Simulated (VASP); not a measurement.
These are r2SCAN meta-GGA, VASP's PBE PAW potentials (set 64) (plane waves; VASP) values and carry that method's errors.

A VASP calculation is set up with these files.

### INCAR
```
! general
SYSTEM  = MgSe
PREC    = Accurate
ENCUT   = 400
LREAL   = .FALSE.
LASPH   = .TRUE.

! electronic loop
EDIFF   = 1E-6
NELM    = 100
ALGO    = Normal
LMAXMIX = 4
LMIXTAU = .TRUE.

! smearing
ISMEAR  = 0
SIGMA   = 0.05

! functional
METAGGA = R2SCAN

! ions
IBRION  = 2
NSW     = 60
ISIF    = 3
EDIFFG  = -0.01

! output
LWAVE   = .FALSE.
LCHARG  = .FALSE.
```

POSCAR:
```
MgSe
1
   -0.0000000000     2.7316738673     2.7316738673
    2.7316738673     0.0000000000     2.7316738673
    2.7316738673     2.7316738673     0.0000000000
Mg Se
1 1
Direct
  0.0000000000   0.0000000000   0.0000000000
  0.5000000000   0.5000000000   0.5000000000
```

KPOINTS:
```
Automatic mesh
0
Gamma
8 8 8
0 0 0
```

POTCAR, in this order: Mg Se (PBE.64 set). Program: vasp_std.

What VASP printed:

File OUTCAR:
```
 ion  position               nearest neighbor table
   1  0.000  0.000  0.000-   2 2.73   2 2.73   2 2.73   2 2.73   2 2.73   2 2.73
   2  0.500  0.500  0.500-   1 2.73   1 2.73   1 2.73   1 2.73   1 2.73   1 2.73
  LATTYP: Found a face centered cubic cell.
 ALAT       =     5.4633477346
 Subroutine PRICEL returns:
 Original cell was already a primitive cell.
 Subroutine GETGRP returns: Found 48 space group operations
The static configuration has the point symmetry O_h .
The dynamic configuration has the point symmetry O_h .
 Subroutine INISYM returns: Found 48 space group operations
 Subroutine IBZKPT returns following result:
 Found     29 irreducible k-points:

 Following reciprocal coordinates:
            Coordinates               Weight
  0.000000  0.000000  0.000000      1.000000
  0.125000  0.000000  0.000000      8.000000
  0.250000  0.000000  0.000000      8.000000
  0.375000  0.000000  0.000000      8.000000
  0.500000  0.000000  0.000000      4.000000
  0.125000  0.125000  0.000000      6.000000
  0.250000  0.125000  0.000000     24.000000
  0.375000  0.125000  0.000000     24.000000
  0.500000  0.125000  0.000000     24.000000
 -0.375000  0.125000  0.000000     24.000000
 -0.250000  0.125000  0.000000     24.000000
 -0.125000  0.125000  0.000000     12.000000
  0.250000  0.250000  0.000000      6.000000
  0.375000  0.250000  0.000000     24.000000
  0.500000  0.250000  0.000000     24.000000
 -0.375000  0.250000  0.000000     24.000000
 -0.250000  0.250000  0.000000     12.000000
  0.375000  0.375000  0.000000      6.000000
  0.500000  0.375000  0.000000     24.000000
 -0.375000  0.375000  0.000000     12.000000
  0.500000  0.500000  0.000000      3.000000
  0.375000  0.250000  0.125000     24.000000
  0.500000  0.250000  0.125000     48.000000
 -0.375000  0.250000  0.125000     24.000000
  0.500000  0.375000  0.125000     24.000000
 -0.375000  0.375000  0.125000     48.000000
 -0.250000  0.375000  0.125000     24.000000
 -0.375000  0.500000  0.125000     12.000000
 -0.250000  0.500000  0.250000      6.000000
   k-points           NKPTS =     29   k-points in BZ     NKDIM =     29   number of bands    NBANDS=      8
   number of dos      NEDOS =    301   number of ions     NIONS =      2
   total plane-waves  NPLWV =  21952
   dimension x,y,z NGX =    28 NGY =   28 NGZ =   28
   dimension x,y,z NGXF=    56 NGYF=   56 NGZF=   56
   ions per type =               1   1
   PREC   = accura    normal or accurate (medium, high low for compatibility)
   ISTART =      0    job   : 0-new  1-cont  2-samecut
   ICHARG =      2    charge: 1-file 2-atom 10-const
   ISPIN  =      1    spin polarized calculation?
   LNONCOLLINEAR =      F non collinear calculations
   LSORBIT =      F    spin-orbit coupling
   INIWAV =      1    electr: 0-lowe 1-rand  2-diag
   ENCUT  =  400.0 eV  29.40 Ry    5.42 a.u.   6.30  6.30  6.30*2*pi/ulx,y,z
   NELM   =    100;   NELMIN=  2; NELMDL= -5     # of ELM steps
   EDIFF  = 0.1E-05   stopping-criterion for ELM
   LREAL  =      F    real-space projection
   NLSPLINE    = F    spline interpolate recip. space projectors
   LMAXMIX     =    4 max onsite mixed and CHGCAR
   VOSKOWN=      0    Vosko Wilk Nusair interpolation
   EDIFFG = -.1E-01   stopping-criterion for IOM
   NSW    =     60    number of steps for IOM
   NBLOCK =      1;   KBLOCK =     60    inner block; outer block
   IBRION =      2    ionic relax: 0-MD 1-quasi-New 2-CG
   NFREE  =      1    steps in history (QN), initial steepest desc. (CG)
   ISIF   =      3    stress and relaxation
   ISYM   =      2    0-nonsym 1-usesym 2-fastsym
   TEIN   =    0.0    initial temperature
   TEBEG  =    0.0;   TEEND  =   0.0 temperature during run
   SMASS  =  -3.00    Nose mass-parameter (am)
...
```

OSZICAR:
```
       N       E                     dE             d eps       ncg     rms          rms(c)
DAV:   1     0.471735351184E+01    0.47174E+01   -0.32264E+03   496   0.653E+02
DAV:   2    -0.219888286875E+02   -0.26706E+02   -0.25149E+02   640   0.948E+01
DAV:   3    -0.227222595272E+02   -0.73343E+00   -0.73343E+00   536   0.221E+01
DAV:   4    -0.227243498817E+02   -0.20904E-02   -0.20904E-02   736   0.139E+00
DAV:   5    -0.227243531379E+02   -0.32562E-05   -0.32562E-05   544   0.362E-02    0.340E+00
DAV:   6    -0.213435917031E+02    0.13808E+01   -0.99992E-01   552   0.679E+00    0.254E+00
DAV:   7    -0.211592668762E+02    0.18432E+00   -0.43875E-01   464   0.356E+00    0.776E-01
DAV:   8    -0.213287890143E+02   -0.16952E+00   -0.24402E-01   536   0.398E+00    0.653E-01
DAV:   9    -0.213145288738E+02    0.14260E-01   -0.51961E-02   488   0.209E+00    0.162E-01
DAV:  10    -0.213144565932E+02    0.72281E-04   -0.18861E-04   680   0.142E-01    0.166E-01
DAV:  11    -0.213707349896E+02   -0.56278E-01   -0.18759E-02   496   0.125E+00    0.144E-01
DAV:  12    -0.213769205413E+02   -0.61856E-02   -0.50433E-03   560   0.857E-01    0.135E-01
DAV:  13    -0.213780003087E+02   -0.10798E-02   -0.95518E-04   464   0.230E-01    0.185E-01
DAV:  14    -0.213779751929E+02    0.25116E-04   -0.44955E-04   472   0.178E-01    0.194E-01
DAV:  15    -0.213780281914E+02   -0.52999E-04   -0.28967E-05   496   0.604E-02    0.190E-01
DAV:  16    -0.213780229278E+02    0.52636E-05   -0.73520E-07   672   0.121E-02    0.188E-01
DAV:  17    -0.213780374955E+02   -0.14568E-04   -0.79301E-06   472   0.365E-02    0.178E-01
DAV:  18    -0.213780370623E+02    0.43319E-06   -0.11520E-06   480   0.140E-02
   1 F= -.21378037E+02 E0= -.21378037E+02  d E =-.213780E+02
       N       E                     dE             d eps       ncg     rms          rms(c)
DAV:   1    -0.213784416100E+02   -0.40411E-03   -0.12937E-02   544   0.714E-01    0.157E-01
DAV:   2    -0.213778368597E+02    0.60475E-03   -0.18451E-03   504   0.253E-01    0.929E-02
DAV:   3    -0.213778586394E+02   -0.21780E-04   -0.58011E-04   496   0.187E-01    0.701E-02
DAV:   4    -0.213778180203E+02    0.40619E-04   -0.75344E-05   480   0.110E-01    0.331E-02
DAV:   5    -0.213778761400E+02   -0.58120E-04   -0.55249E-05   464   0.110E-01    0.499E-03
DAV:   6    -0.213778549522E+02    0.21188E-04   -0.32843E-05   464   0.802E-02    0.277E-03
DAV:   7    -0.213778803312E+02   -0.25379E-04   -0.55121E-06   464   0.251E-02    0.106E-03
DAV:   8    -0.213778791763E+02    0.11549E-05   -0.15299E-07   232   0.403E-03    0.601E-04
DAV:   9    -0.213778800174E+02   -0.84109E-06   -0.54131E-08   232   0.228E-03
   2 F= -.21377880E+02 E0= -.21377880E+02  d E =0.157045E-03
       N       E                     dE             d eps       ncg     rms          rms(c)
DAV:   1    -0.213783392504E+02   -0.46007E-03   -0.66169E-03   544   0.508E-01    0.102E-01
DAV:   2    -0.213781071330E+02    0.23212E-03   -0.59550E-04   512   0.144E-01    0.377E-02
DAV:   3    -0.213780933371E+02    0.13796E-04   -0.18249E-04   496   0.891E-02    0.242E-02
DAV:   4    -0.213780873517E+02    0.59853E-05   -0.19864E-06   600   0.143E-02    0.205E-02
DAV:   5    -0.213781016489E+02   -0.14297E-04   -0.24636E-06   472   0.210E-02    0.487E-03
DAV:   6    -0.213780802943E+02    0.21355E-04   -0.31241E-06   464   0.253E-02    0.132E-03
DAV:   7    -0.213780817528E+02   -0.14585E-05   -0.49063E-08   232   0.227E-03    0.118E-03
DAV:   8    -0.213780840946E+02   -0.23419E-05   -0.12078E-07   232   0.449E-03    0.288E-04
DAV:   9    -0.213780862490E+02   -0.21544E-05   -0.46166E-08   232   0.242E-03    0.206E-04
DAV:  10    -0.213780863409E+02   -0.91838E-07   -0.17800E-09   232   0.461E-04
   3 F= -.21378086E+02 E0= -.21378086E+02  d E =-.492786E-04
       N       E                     dE             d eps       ncg     rms          rms(c)
DAV:   1    -0.213780975446E+02   -0.11296E-04   -0.71505E-05   544   0.528E-02    0.107E-02
DAV:   2    -0.213780936657E+02    0.38789E-05   -0.63191E-06   496   0.149E-02    0.397E-03
DAV:   3    -0.213780950057E+02   -0.13399E-05   -0.19778E-06   440   0.929E-03    0.237E-03
DAV:   4    -0.213780937149E+02    0.12908E-05   -0.40386E-08   232   0.198E-03    0.200E-03
DAV:   5    -0.213780966412E+02   -0.29264E-05   -0.36843E-08   232   0.242E-03    0.497E-04
DAV:   6    -0.213780929367E+02    0.37045E-05   -0.39390E-08   232   0.265E-03    0.134E-04
DAV:   7    -0.213780928651E+02    0.71593E-07   -0.11662E-09   232   0.456E-04
   4 F= -.21378093E+02 E0= -.21378093E+02  d E =-.558029E-04
```

OUTCAR:
```
------------------------ aborting loop because EDIFF is reached ----------------------------------------
  FORCE on cell =-STRESS in cart. coord.  units (eV):
  Direction    XX          YY          ZZ          XY          YZ          ZX
  --------------------------------------------------------------------------------------
  Total        0.0193762      0.0193762      0.0193762     -0.0000000     -0.0000000      0.0000000
  in kB        0.7623150      0.7623150      0.7623150     -0.0000000     -0.0000000      0.0000000
  external PRESSURE =       0.7623150 kB  Pullay stress =       0.0000000 kB
  volume of cell :       40.72
      direct lattice vectors                 reciprocal lattice vectors
     0.000000000  2.730685383  2.730685383    -0.183104214  0.183104214  0.183104214
     2.730685383 -0.000000000  2.730685383     0.183104214 -0.183104214  0.183104214
     2.730685383  2.730685383  0.000000000     0.183104214  0.183104214 -0.183104214
 POSITION                                       TOTAL-FORCE (eV/Angst)
 -----------------------------------------------------------------------------------
      0.00000      0.00000      0.00000        -0.000000     -0.000000     -0.000000
      2.73069      2.73069      2.73069         0.000000      0.000000      0.000000
 -----------------------------------------------------------------------------------
    total drift:                                0.000000      0.000000      0.000000
  FREE ENERGIE OF THE ION-ELECTRON SYSTEM (eV)
  ---------------------------------------------------
  free  energy   TOTEN  =       -21.3780928651 eV

  energy  without entropy=      -21.3780928651  energy(sigma->0) =      -21.37809287

 reached required accuracy - stopping structural energy minimisation
```
(Selected blocks of OUTCAR.)

CONTCAR:
```
MgSe
   1.00000000000000
     0.0000000000000000    2.7306853834681672    2.7306853834681672
     2.7306853834681672   -0.0000000000000000    2.7306853834681672
     2.7306853834681672    2.7306853834681672    0.0000000000000000
  Mg              Se
     1     1
Direct
     0.0000000000000000    0.0000000000000000    0.0000000000000000
     0.5000000000000000    0.5000000000000000    0.5000000000000000
```

The structure was generated: MgSe was put into the rock salt type (Fm-3m), which need not be its known phase. This run relaxes it. Symmetry was kept, so distortions that lower it aren't found. The start is the result of an earlier pass.
